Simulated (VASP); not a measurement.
Calculation: LDA (Ceperley-Alder, Perdew-Zunger), VASP's LDA PAW potentials (set 64) (plane waves; VASP 6.6.1).

VASP ran on this input.

### KPOINTS
```
Automatic mesh
0
Gamma
 5 5 7
0 0 0
```

**POSCAR**
```
PbO2
1
    4.4978193669     0.0000000000     0.0000000000
    0.0000000000     4.4978193669     0.0000000000
    0.0000000000     0.0000000000     3.3694231980
Pb O
2 4
Direct
  0.0000000000   0.0000000000   0.0000000000
  0.5000000000   0.5000000000   0.5000000000
  0.3096367713   0.3096367713   0.0000000000
  0.8096367713   0.1903632287   0.5000000000
  0.1903632287   0.8096367713   0.5000000000
  0.6903632287   0.6903632287   0.0000000000
```

### INCAR
```
# general
SYSTEM  = PbO2
PREC    = Accurate
ENCUT   = 620   # plane-wave cut-off (eV)
LREAL   = .FALSE.   # projection in real space or not
LASPH   = .TRUE.

# electronic loop
EDIFF   = 1E-6
NELM    = 100   # most electronic steps
ALGO    = Normal   # blocked Davidson
LMAXMIX = 4   # l cut-off of mixed one-centre charges

# smearing
ISMEAR  = 0   # Gaussian
SIGMA   = 0.05

# ions
IBRION  = 2   # conjugate gradients
NSW     = 40   # most ionic steps
ISIF    = 3   # ions, shape and volume
EDIFFG  = -0.02
PSTRESS = 450

# output
LWAVE   = .FALSE.
LCHARG  = .FALSE.
```

POTCAR, in this order: Pb_d O (LDA.64 set). Program: vasp_std.

Output of the run:

OUTCAR:
```
 ion  position               nearest neighbor table
   1  0.000  0.000  0.000-   3 1.97   6 1.97   5 2.07   4 2.07   4 2.07   5 2.07   2 3.60   2 3.60
                             2 3.60   2 3.60   2 3.60   2 3.60   2 3.60   2 3.60
   2  0.500  0.500  0.500-   4 1.97   5 1.97   3 2.07   6 2.07   3 2.07   6 2.07   1 3.60   1 3.60
                             1 3.60   1 3.60   1 3.60   1 3.60   1 3.60   1 3.60
   3  0.310  0.310  0.000-   1 1.97   2 2.07   2 2.07
   4  0.810  0.190  0.500-   2 1.97   1 2.07   1 2.07
   5  0.190  0.810  0.500-   2 1.97   1 2.07   1 2.07
   6  0.690  0.690  0.000-   1 1.97   2 2.07   2 2.07
  LATTYP: Found a simple tetragonal cell.
 ALAT       =     4.4978193669
 C/A-ratio  =     0.7491237249
 Subroutine PRICEL returns:
 Original cell was already a primitive cell.
 Subroutine GETGRP returns: Found 16 space group operations
The static configuration has the point symmetry D_2h.
 The point group associated with its full space group is D_4h.
The dynamic configuration has the point symmetry D_2h.
 Subroutine INISYM returns: Found 16 space group operations
 Subroutine IBZKPT returns following result:
 Found     24 irreducible k-points:

 Following reciprocal coordinates:
            Coordinates               Weight
  0.000000  0.000000  0.000000      1.000000
  0.200000  0.000000  0.000000      4.000000
  0.400000  0.000000  0.000000      4.000000
  0.200000  0.200000  0.000000      4.000000
  0.400000  0.200000  0.000000      8.000000
  0.400000  0.400000  0.000000      4.000000
  0.000000  0.000000  0.142857      2.000000
  0.200000  0.000000  0.142857      8.000000
  0.400000  0.000000  0.142857      8.000000
  0.200000  0.200000  0.142857      8.000000
  0.400000  0.200000  0.142857     16.000000
  0.400000  0.400000  0.142857      8.000000
  0.000000  0.000000  0.285714      2.000000
  0.200000  0.000000  0.285714      8.000000
  0.400000  0.000000  0.285714      8.000000
  0.200000  0.200000  0.285714      8.000000
  0.400000  0.200000  0.285714     16.000000
  0.400000  0.400000  0.285714      8.000000
  0.000000  0.000000  0.428571      2.000000
  0.200000  0.000000  0.428571      8.000000
  0.400000  0.000000  0.428571      8.000000
  0.200000  0.200000  0.428571      8.000000
  0.400000  0.200000  0.428571     16.000000
  0.400000  0.400000  0.428571      8.000000
   k-points           NKPTS =     24   k-points in BZ     NKDIM =     24   number of bands    NBANDS=     31
   number of dos      NEDOS =    301   number of ions     NIONS =      6
   total plane-waves  NPLWV =  44800
   dimension x,y,z NGX =    40 NGY =   40 NGZ =   28
   dimension x,y,z NGXF=    80 NGYF=   80 NGZF=   56
   ions per type =               2   4
   PREC   = accura    normal or accurate (medium, high low for compatibility)
   ISTART =      0    job   : 0-new  1-cont  2-samecut
   ICHARG =      2    charge: 1-file 2-atom 10-const
   ISPIN  =      1    spin polarized calculation?
   LNONCOLLINEAR =      F non collinear calculations
   LSORBIT =      F    spin-orbit coupling
   INIWAV =      1    electr: 0-lowe 1-rand  2-diag
   ENCUT  =  620.0 eV  45.57 Ry    6.75 a.u.   9.13  9.13  6.84*2*pi/ulx,y,z
   NELM   =    100;   NELMIN=  2; NELMDL= -5     # of ELM steps
   EDIFF  = 0.1E-05   stopping-criterion for ELM
   LREAL  =      F    real-space projection
   NLSPLINE    = F    spline interpolate recip. space projectors
   LMAXMIX     =    4 max onsite mixed and CHGCAR
   VOSKOWN=      0    Vosko Wilk Nusair interpolation
   EDIFFG = -.2E-01   stopping-criterion for IOM
   NSW    =     40    number of steps for IOM
   NBLOCK =      1;   KBLOCK =     40    inner block; outer block
   IBRION =      2    ionic relax: 0-MD 1-quasi-New 2-CG
   NFREE  =      1    steps in history (QN), initial steepest desc. (CG)
   ISIF   =      3    stress and relaxation
   ISYM   =      2    0-nonsym 1-usesym 2-fastsym
...
```

**OSZICAR**
```
       N       E                     dE             d eps       ncg     rms          rms(c)
DAV:   1     0.750466403384E+03    0.75047E+03   -0.29833E+04  1496   0.245E+03
DAV:   2     0.600298180676E+02   -0.69044E+03   -0.66551E+03  1636   0.623E+02
DAV:   3    -0.371228491393E+02   -0.97153E+02   -0.94973E+02  1845   0.249E+02
DAV:   4    -0.413129857798E+02   -0.41901E+01   -0.41707E+01  1801   0.533E+01
DAV:   5    -0.414938427966E+02   -0.18086E+00   -0.18082E+00  2003   0.106E+01    0.149E+01
DAV:   6    -0.349698472590E+02    0.65240E+01   -0.24787E+01  2309   0.670E+01    0.388E+00
DAV:   7    -0.350167235050E+02   -0.46876E-01   -0.21310E+00  1628   0.103E+01    0.264E+00
DAV:   8    -0.349563051234E+02    0.60418E-01   -0.45878E-01  2312   0.962E+00    0.113E+00
DAV:   9    -0.349272653613E+02    0.29040E-01   -0.11349E-01  2372   0.538E+00    0.157E-01
DAV:  10    -0.349276944735E+02   -0.42911E-03   -0.92074E-03  2263   0.991E-01    0.577E-02
DAV:  11    -0.349277057566E+02   -0.11283E-04   -0.29313E-04  1900   0.146E-01    0.194E-02
DAV:  12    -0.349277004353E+02    0.53213E-05   -0.14989E-05  2216   0.830E-02    0.105E-02
DAV:  13    -0.349276990766E+02    0.13587E-05   -0.91533E-06  2086   0.447E-02    0.847E-04
DAV:  14    -0.349276992184E+02   -0.14174E-06   -0.14614E-06  1179   0.113E-02
   1 F= -.15782428E+02 E0= -.15782365E+02  d E =-.157824E+02
```

OUTCAR:
```
------------------------ aborting loop because EDIFF is reached ----------------------------------------
  FORCE on cell =-STRESS in cart. coord.  units (eV):
  Direction    XX          YY          ZZ          XY          YZ          ZX
  --------------------------------------------------------------------------------------
  Total       19.1303438     19.1303438     19.1907033     -0.0000000      0.0000000      0.0000000
  in kB      449.6491499    449.6491499    451.0678696     -0.0000000      0.0000000      0.0000000
  external PRESSURE =       0.1220565 kB  Pullay stress =     450.0000000 kB
  volume of cell :       68.16
      direct lattice vectors                 reciprocal lattice vectors
     4.497819367  0.000000000  0.000000000     0.222329960  0.000000000  0.000000000
     0.000000000  4.497819367  0.000000000     0.000000000  0.222329960  0.000000000
     0.000000000  0.000000000  3.369423198     0.000000000  0.000000000  0.296786702
 POSITION                                       TOTAL-FORCE (eV/Angst)
 -----------------------------------------------------------------------------------
      0.00000      0.00000      0.00000        -0.000000      0.000000     -0.000000
      2.24891      2.24891      1.68471        -0.000000      0.000000     -0.000000
      1.39269      1.39269      0.00000        -0.008685     -0.008685     -0.000000
      3.64160      0.85622      1.68471        -0.008685      0.008685      0.000000
      0.85622      3.64160      1.68471         0.008685     -0.008685     -0.000000
      3.10513      3.10513      0.00000         0.008685      0.008685      0.000000
 -----------------------------------------------------------------------------------
    total drift:                                0.000000     -0.000000     -0.000000
  FREE ENERGIE OF THE ION-ELECTRON SYSTEM (eV)
  ---------------------------------------------------
  free  energy   TOTEN  =       -34.9276992184 eV

  energy  without entropy=      -34.9275730837  energy(sigma->0) =      -34.92763615
  enthalpy is  TOTEN    =       -15.7824284355 eV   P V=       19.1452707828

 reached required accuracy - stopping structural energy minimisation
```
(Selected blocks of OUTCAR.)

File OUTCAR:
```
 val. band max:        6.9997742675   @ k =   0.4000   0.0000   0.4286

 cond. band min:       7.1373552104   @ k =   0.0000   0.0000   0.0000


 Fermi energy:         7.0843603643

 k-point     1 :       0.0000    0.0000    0.0000
  band No.  band energies     occupation
      1     -13.0601      2.00000
      2     -12.5955      2.00000
      3     -10.1600      2.00000
      4     -10.1600      2.00000
      5      -9.2219      2.00000
      6      -8.8021      2.00000
      7      -8.7123      2.00000
      8      -8.7123      2.00000
      9      -8.4552      2.00000
     10      -8.0564      2.00000
     11      -8.0368      2.00000
     12      -8.0223      2.00000
     13      -8.0223      2.00000
     14      -4.9709      2.00000
     15      -1.6846      2.00000
     16       1.8625      2.00000
     17       2.8877      2.00000
     18       2.8877      2.00000
     19       3.9230      2.00000
     20       4.3742      2.00000
     21       5.7720      2.00000
     22       5.7720      2.00000
     23       6.1696      2.00000
     24       6.1696      2.00000
     25       6.1878      2.00000
     26       6.5233      2.00000
     27       7.1374      0.13389
     28      11.9776      0.00000
     29      12.6057      0.00000
     30      12.6057      0.00000
     31      17.1573      0.00000

 k-point     2 :       0.2000    0.0000    0.0000
  band No.  band energies     occupation
      1     -12.8823      2.00000
      2     -12.4917      2.00000
      3     -10.7791      2.00000
      4     -10.6302      2.00000
      5      -8.6948      2.00000
      6      -8.6923      2.00000
      7      -8.6061      2.00000
      8      -8.5496      2.00000
      9      -8.3985      2.00000
     10      -8.0855      2.00000
     11      -8.0510      2.00000
     12      -8.0476      2.00000
     13      -7.9158      2.00000
     14      -5.1162      2.00000
     15      -1.5717      2.00000
     16       2.1026      2.00000
     17       2.1653      2.00000
...
```

Unless said otherwise, spin-orbit coupling is left out, though it shifts the bands of the heavy elements here.

The compound is PbO2 in the rutile structure. It was relaxed first under an external pressure of 45 GPa, which this run keeps. Symmetry holds the rutile structure here, whereas real PbO2 turns into denser phases under such pressure. The band edges are those on the k-mesh, so LDA's own gap may be smaller or closed on a denser mesh. LDA usually underestimates real gaps.
